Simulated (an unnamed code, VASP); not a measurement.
# One calculation of Ca3BF, two programs

```
CELL_PARAMETERS angstrom
4.57770 0.00000 0.00000
0.00000 4.57770 0.00000
0.00000 0.00000 4.57770
ATOMIC_POSITIONS crystal
Ca 0.00000 0.50000 0.50000
Ca 0.50000 0.00000 0.50000
Ca 0.50000 0.50000 0.00000
B 0.50000 0.50000 0.50000
F 0.00000 0.00000 0.00000
```

Change from the starting cell: species swapped into the Sc3SnB type (Pm-3m, No. 221).

Alike in both runs: task relaxation of cell and atoms; functional PBE; k mesh 4 × 4 × 4; occupations gaussian, width 0.1 eV; no spin polarisation.

|  | VASP | unnamed code |
| --- | --- | --- |
| version | VASP 6.6.1 | unnamed code |
| potentials or method | VASP PAW PBE potentials, release 64 (Ca_sv, B, F) | scalar-relativistic, plane waves, PAW |
| plane-wave cutoff (eV) | 600 | 420 |
| valence electrons in the cell | 40 | 40 |

```csv
,VASP,unnamed code,unnamed code less VASP
"gap on the k mesh at the Fermi level, each at its own relaxed structure (eV)",none,none,-
relaxed volume (Å³/atom),28.48,28.71,+0.229
relaxed cell length with the largest relative difference (Å),5.222,5.236,+0.0139
energy change over the relaxation (meV/atom),-498,-497,+1.1
```

A gap of «none» marks a metal or a gap that the smearing closes.

Caveats: the volume moved by over 15 % (VASP).

Run times:

|  | VASP | unnamed code |
| --- | --- | --- |
| wall time | not given | 17 s |
| run on | 1 core | 1 thread |
| processor | AMD EPYC 7R43 (Zen 3) | Arm Neoverse V1 |
| launch command | `mpirun -np 1 vasp_std > vasp.out` | `dft run input.yaml --threads 1 --pin off --max-ram 2048MiB --backend cpu --events-out ev --progress --plain --runs-dir out` |

Each run was timed once on a shared host, so it is rough. The unnamed code's time covers its whole relaxation, of 8 steps. The unnamed code was a development build. These times show the scale of the cost.
